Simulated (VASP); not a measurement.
Given:

```
SnSe2
1.0
    1.93632    -3.35380     0.00000
    1.93632     3.35380     0.00000
    0.00000     0.00000     6.89552
Sn Se
1 2
Direct
  0.00000   0.00000   0.00000
  0.31842   0.68158   0.23132
  0.66667   0.33333   0.76868
```

Method: PBE GGA, VASP's PBE PAW potentials (set 64) (plane waves; VASP). Numerical set-up: 480 eV cut-off, 6×6×4 Γ-centred mesh, Gaussian smearing of 0.050 eV, potentials Sn_d Se.

Without a dispersion term in the relaxation, distances and binding between the weakly bound layers, chains or molecules are unreliable, and so is what depends on them.

Question: Which forces act on the atoms, in eV/Å?

Answer: 
```
atom     Fx      Fy      Fz
----  -----  ------  ------
Sn1   0.000   0.274  -0.050
Se2   0.000  -0.309   0.046
Se3   0.000   0.035   0.004
```

Question: Give the stress tensor in GPa (positive for a compressed cell).

Answer: 
```
 0.09   0.00   0.00
 0.00   0.29  -0.94
 0.00  -0.94   0.17
```
The pressure is its mean diagonal, 0.18 GPa.

The compound is SnSe2 in the 1T layered structure. This cell was strained or had an atom moved on purpose.
